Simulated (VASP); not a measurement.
# NiAu3 (Pm-3m) in VASP: single point with r2SCAN

Aim: the single point of NiAu3 with r2SCAN.

All numbers are computed with VASP 6.6.1; they aren't measurements. Logs are shortened: lines on timing, memory, paths and dates and some standing lists are left out, and cuts for length are marked.

## (1) The cell of the first run

It takes space group Pm-3m (No. 221, cubic). Conventional cell: a = 4.071 Å, b = 4.071 Å, c = 4.071 Å, α = 90.00°, β = 90.00°, γ = 90.00°. Within 3.8 Å of Ni (site symmetry m-3m) lie 12 Au at 2.88 Å. Au (site symmetry 4/mmm) has 4 Ni at 2.88 Å and 8 Au at 2.88 Å within 3.8 Å.

## (2) Single point, r2SCAN

Contents of POSCAR:

```
NiAu3
1.0
    4.0707780000      0.0000000000      0.0000000000
    0.0000000000      4.0707780000      0.0000000000
    0.0000000000      0.0000000000      4.0707780000
Ni Au
1 3
Direct
    0.0000000000      0.0000000000      0.0000000000
    0.0000000000      0.5000000000      0.5000000000
    0.5000000000      0.0000000000      0.5000000000
    0.5000000000      0.5000000000      0.0000000000
```

Contents of INCAR.step1:

```
SYSTEM = NiAu3
PREC = Accurate
ENCUT = 660
ISMEAR = -1
SIGMA = 0.1
LREAL = .FALSE.
LASPH = .TRUE.
NELM = 120
NBANDS = 30
GGA = PE
ALGO = Normal
EDIFF = 1E-5
LWAVE = .TRUE.
LCHARG = .FALSE.
GGA_COMPAT = .FALSE.
```

Contents of INCAR.step2:

```
SYSTEM = NiAu3
PREC = Accurate
ENCUT = 660
EDIFF = 1E-6
ISMEAR = -1
SIGMA = 0.1
LREAL = .FALSE.
LASPH = .TRUE.
NELM = 120
ALGO = Normal
ISIF = 2
LWAVE = .FALSE.
LCHARG = .TRUE.
METAGGA = R2SCAN
LMIXTAU = .TRUE.
LELF = .TRUE.
LVHAR = .TRUE.
NBANDS = 30
ISTART = 1
GGA_COMPAT = .FALSE.
```

Contents of KPOINTS:

```
Automatic mesh
0
G
  8 8 8
  0 0 0
```

Potentials or basis: VASP PAW PBE potentials, release 64 (Ni, Au).

The run is started by

```sh
$ cat potpaw_PBE.64/Ni/POTCAR potpaw_PBE.64/Au/POTCAR > POTCAR
$ cp INCAR.step1 INCAR
$ mpirun -np 1 vasp_std > vasp.out
$ cp INCAR.step2 INCAR
$ mpirun -np 1 vasp_std > vasp.out
```

OUTCAR:

```text
SYSTEM = NiAu3
   PREC = Accurate
   ENCUT = 660
   EDIFF = 1E-6
   ISMEAR = -1
   LREAL = .FALSE.
   LASPH = .TRUE.
   NELM = 120
   ISIF = 2
   METAGGA = R2SCAN
   ISTART = 1

 ion  position               nearest neighbor table
   1  0.000  0.000  0.000-   2 2.88   3 2.88   4 2.88   2 2.88   3 2.88   2 2.88   4 2.88   2 2.88
                             3 2.88   4 2.88   3 2.88   4 2.88
   2  0.000  0.500  0.500-   1 2.88   3 2.88   4 2.88   1 2.88   4 2.88   1 2.88   3 2.88   1 2.88
                             3 2.88   4 2.88   4 2.88   3 2.88
   3  0.500  0.000  0.500-   1 2.88   2 2.88   4 2.88   1 2.88   4 2.88   2 2.88   4 2.88   4 2.88
                             1 2.88   2 2.88   1 2.88   2 2.88
   4  0.500  0.500  0.000-   1 2.88   2 2.88   3 2.88   2 2.88   3 2.88   1 2.88   3 2.88   3 2.88
                             1 2.88   2 2.88   2 2.88   1 2.88

  LATTYP: Found a simple cubic cell.
 ALAT       =     4.0707780000

  Lattice vectors:

 A1 = (   4.0707780000,   0.0000000000,   0.0000000000)
 A2 = (   0.0000000000,   4.0707780000,   0.0000000000)
 A3 = (   0.0000000000,   0.0000000000,   4.0707780000)

Analysis of symmetry for initial positions (statically):
=====================================================================
 Subroutine PRICEL returns:
 Original cell was already a primitive cell.

 Routine SETGRP: Setting up the symmetry group for a
 simple cubic supercell.

 Subroutine GETGRP returns: Found 48 space group operations
 (whereof 48 operations were pure point group operations)
 out of a pool of 48 trial point group operations.

The static configuration has the point symmetry O_h .

Analysis of symmetry for dynamics (positions and initial velocities):
=====================================================================
 Subroutine PRICEL returns:
 Original cell was already a primitive cell.

 Routine SETGRP: Setting up the symmetry group for a
 simple cubic supercell.

 Subroutine GETGRP returns: Found 48 space group operations
 (whereof 48 operations were pure point group operations)
 out of a pool of 48 trial point group operations.

The dynamic configuration has the point symmetry O_h .

 Subroutine INISYM returns: Found 48 space group operations
 (whereof 48 operations are pure point group operations),
 and found     1 'primitive' translations

----------------------------------------------------------------------------------------

                                     Primitive cell

  volume of cell :      67.4578

  direct lattice vectors                    reciprocal lattice vectors
     4.070778000  0.000000000  0.000000000     0.245653288  0.000000000  0.000000000
     0.000000000  4.070778000  0.000000000     0.000000000  0.245653288  0.000000000
     0.000000000  0.000000000  4.070778000     0.000000000  0.000000000  0.245653288

  length of vectors
     4.070778000  4.070778000  4.070778000     0.245653288  0.245653288  0.245653288

  position of ions in fractional coordinates (direct lattice)
     0.000000000  0.000000000  0.000000000
     0.000000000  0.500000000  0.500000000
     0.500000000  0.000000000  0.500000000
     0.500000000  0.500000000  0.000000000

  ion indices of the primitive-cell ions
   primitive index   ion index
                 1           1
                 2           2
                 3           3
                 4           4

----------------------------------------------------------------------------------------

 KPOINTS: Automatic mesh

Automatic generation of k-mesh.
 Grid dimensions read from file:
 generate k-points for:    8    8    8

 Generating k-lattice:

  Cartesian coordinates                     Fractional coordinates (reciprocal lattice)
     0.030706661  0.000000000  0.000000000     0.125000000  0.000000000  0.000000000
     0.000000000  0.030706661  0.000000000     0.000000000  0.125000000  0.000000000
     0.000000000  0.000000000  0.030706661     0.000000000  0.000000000  0.125000000

  Length of vectors
     0.030706661  0.030706661  0.030706661

  Shift w.r.t. Gamma in fractional coordinates (k-lattice)
     0.000000000  0.000000000  0.000000000

 Subroutine IBZKPT returns following result:
 ===========================================

 Found     35 irreducible k-points:

 Following reciprocal coordinates:
            Coordinates               Weight
  0.000000  0.000000  0.000000      1.000000
  0.125000  0.000000  0.000000      6.000000
  0.250000  0.000000  0.000000      6.000000
  0.375000  0.000000  0.000000      6.000000
  0.500000  0.000000  0.000000      3.000000
  0.125000  0.125000  0.000000     12.000000
[... 16 lines left out ...]
  0.375000  0.375000  0.125000     24.000000
  0.500000  0.375000  0.125000     24.000000
 [... further k-points ...]
   k-points           NKPTS =     35   k-points in BZ     NKDIM =     35   number of bands    NBANDS=     30
   number of dos      NEDOS =    301   number of ions     NIONS =      4
   total plane-waves  NPLWV =  46656
   dimension x,y,z NGX =    36 NGY =   36 NGZ =   36
   dimension x,y,z NGXF=    72 NGYF=   72 NGZF=   72
   ions per type =               1   3
   NGX,Y,Z   is equivalent  to a cutoff of  14.70, 14.70, 14.70 a.u.
   NGXF,Y,Z  is equivalent  to a cutoff of  29.40, 29.40, 29.40 a.u.
 SYSTEM =  NiAu3
   PREC   = accura    normal or accurate (medium, high low for compatibility)
   ISTART =      1    job   : 0-new  1-cont  2-samecut
   ICHARG =      0    charge: 1-file 2-atom 10-const
   ISPIN  =      1    spin polarized calculation?
   LNONCOLLINEAR =      F non collinear calculations
   LSORBIT =      F    spin-orbit coupling
   LASPH  =      T    aspherical Exc in radial PAW
   ENCUT  =  660.0 eV  48.51 Ry    6.96 a.u.   8.53  8.53  8.53*2*pi/ulx,y,z
   NELM   =    120;   NELMIN=  2; NELMDL=  0     # of ELM steps
   EDIFF  = 0.1E-05   stopping-criterion for ELM
   LREAL  =      F    real-space projection
   EDIFFG = 0.1E-04   stopping-criterion for IOM
   NSW    =      0    number of steps for IOM
   IBRION =     -1    ionic relax: 0-MD 1-quasi-New 2-CG
   NFREE  =      0    steps in history (QN), initial steepest desc. (CG)
   ISIF   =      2    stress and relaxation
   ISYM   =      2    0-nonsym 1-usesym 2-fastsym
   POTIM  = 0.5000    time-step for ionic-motion
   TEBEG  =    0.0;   TEEND  =   0.0 temperature during run
   PSTRESS=    0.0 pullay stress
   NELECT =      43.0000    total number of electrons
   NUPDOWN=      -1.0000    fix difference up-down
   EMIN   =  10.00;   EMAX   =-10.00  energy-range for DOS
   EFERMI =   0.00;   METHOD = LEGACY
   ISMEAR =    -1;   SIGMA  =   0.10  broadening in eV -4-tet -1-fermi 0-gaus
   EFERMI_NEDOS =   21; number of points for ismear=-14 and -15
   IALGO  =     38    algorithm
   IMIX   =      4    mixing-type and parameters
     AMIX     =   0.40;   BMIX     =  1.00
     AMIX_MAG =   1.60;   BMIX_MAG =  1.00
  volume/ion in A,a.u.               =      16.86       113.81
  Fermi-wavevector in a.u.,A,eV,Ry     =   1.408922  2.662476 27.008391  1.985061
  Thomas-Fermi vector in A             =   2.531030
   LORBIT       =      0    0 simple, 1 ext, 2 COOP (PROOUT), +10 PAW based schemes
   METAGGA = R2SCAN    functional components
   LHFCALC =     F    Hartree Fock is set to
   AEXX    =    0.0000 exact exchange contribution
   IVDW    =     0    specifies the selected vdW correction
   LEPSILON=     F    determine dielectric tensor
   LRPA    =     F    only Hartree local field effects (RPA)
 non-spin polarized calculation
  energy-cutoff  :      660.00
  volume of cell :       67.46
 maximum number of plane-waves:      2624
 NGX is ok and might be reduce to    36
   NGX = 17   NGY = 17   NGZ = 17

 number of electron      43.0000016 magnetization

 Free energy of the ion-electron system (eV)
  ---------------------------------------------------
  ext. energy  EPLUGINS =         0.00000000
  ---------------------------------------------------
  free energy    TOTEN  =      -163.22570500 eV

  energy without entropy =     -163.12225521  energy(sigma->0) =     -163.17398011

 E-fermi :   7.9468     XC(G=0): -13.1667

 val. band max:        7.8835030990   @ k =   0.2500   0.1250   0.0000
 cond. band min:       7.9711430069   @ k =   0.5000   0.5000   0.2500
 fundamental gap:      0.0876399079
 Fermi energy:         7.9468291889

 k-point     1 :       0.0000    0.0000    0.0000
  band No.  band energies     occupation
      1      -1.2285      2.00000
      2       1.0847      2.00000
      3       1.7646      2.00000
      4       1.7646      2.00000
      5       1.7646      2.00000
      6       1.9463      2.00000
[... 22 lines left out ...]
     29      18.6280      0.00000
     30      18.6280      0.00000

 k-point     2 :       0.1250    0.0000    0.0000
  band No.  band energies     occupation
      1      -1.0485      2.00000
      2       1.1889      2.00000
      3       1.8097      2.00000
      4       1.8564      2.00000
      5       1.8564      2.00000
      6       1.9741      2.00000
[... 22 lines left out ...]
     29      18.5279      0.00000
     30      18.5397      0.00000

 k-point     3 :       0.2500    0.0000    0.0000
  band No.  band energies     occupation
      1      -0.5306      2.00000
      2       1.4714      2.00000
      3       1.9297      2.00000
      4       2.0321      2.00000
      5       2.1264      2.00000
      6       2.1264      2.00000
[... 22 lines left out ...]
     29      17.9598      0.00000
     30      18.3328      0.00000

 k-point     4 :       0.3750    0.0000    0.0000
  band No.  band energies     occupation
      1       0.2193      2.00000
      2       1.8091      2.00000
      3       2.0429      2.00000
      4       2.0720      2.00000
      5       2.5480      2.00000
      6       2.5480      2.00000
[... 616 lines left out ...]
     29      18.6987      0.00000
     30      18.7128      0.00000

 k-point    23 :       0.3750    0.3750    0.1250
  band No.  band energies     occupation
      1       1.2643      2.00000
      2       2.1834      2.00000
      3       2.2192      2.00000
      4       2.4041      2.00000
      5       2.8455      2.00000
      6       3.0453      2.00000
[... 22 lines left out ...]
     29      18.5547      0.00000
     30      20.3758      0.00000

 k-point    24 :       0.5000    0.3750    0.1250
  band No.  band energies     occupation
      1       1.6247      2.00000
      2       1.8988      2.00000
      3       2.2436      2.00000
      4       2.4261      2.00000
      5       2.9630      2.00000
      6       3.1537      2.00000
[... 22 lines left out ...]
     29      19.1347      0.00000
     30      19.5106      0.00000

 [... further k-points ...]

------------------------ aborting loop because EDIFF is reached ----------------------------------------

  FORCE on cell =-STRESS in cart. coord.  units (eV):
  Direction    XX          YY          ZZ          XY          YZ          ZX
  --------------------------------------------------------------------------------------
  -------------------------------------------------------------------------------------
  Total       -3.6510210     -3.6510210     -3.6510210     -0.0000000      0.0000000     -0.0000000
  in kB      -86.7146868    -86.7146868    -86.7146868     -0.0000000      0.0000000     -0.0000000
  external PRESSURE =     -86.7146868 kB  Pullay stress =       0.0000000 kB

 VOLUME and BASIS-vectors are now :
 -----------------------------------------------------------------------------
  energy-cutoff  :      660.00
  volume of cell :       67.46
      direct lattice vectors                 reciprocal lattice vectors
     4.070778000  0.000000000  0.000000000     0.245653288  0.000000000  0.000000000
     0.000000000  4.070778000  0.000000000     0.000000000  0.245653288  0.000000000
     0.000000000  0.000000000  4.070778000     0.000000000  0.000000000  0.245653288

 POSITION                                       TOTAL-FORCE (eV/Angst)
 -----------------------------------------------------------------------------------
      0.00000      0.00000      0.00000         0.000000      0.000000      0.000000
      0.00000      2.03539      2.03539         0.000000      0.000000      0.000000
      2.03539      0.00000      2.03539         0.000000      0.000000      0.000000
      2.03539      2.03539      0.00000         0.000000      0.000000      0.000000
 -----------------------------------------------------------------------------------
    total drift:                                0.000000      0.000000      0.000000

  FREE ENERGIE OF THE ION-ELECTRON SYSTEM (eV)
  ---------------------------------------------------
  free  energy   TOTEN  =      -163.2257050047 eV

  energy  without entropy=     -163.1222552103  energy(sigma->0) =     -163.17398011
```

Wall time 5.4 min (1 thread of AMD EPYC 7R43 (Zen 3), shared host); peak memory 0.23 GiB.

Results:

```
Free energy            : -163.2257 eV
Pressure               : -8.7 GPa
Band gap on the k mesh : zero (an odd number of electrons rules out a gap without spin polarisation)
```

Caveat: the cell stands under tension; the PAW data sets were made with another functional, which shifts forces and pressure a little; spin-orbit coupling is left out, which moves the levels of the heavy elements. Spin polarisation is off, so any magnetic state and its effect on volume and gap are missing.
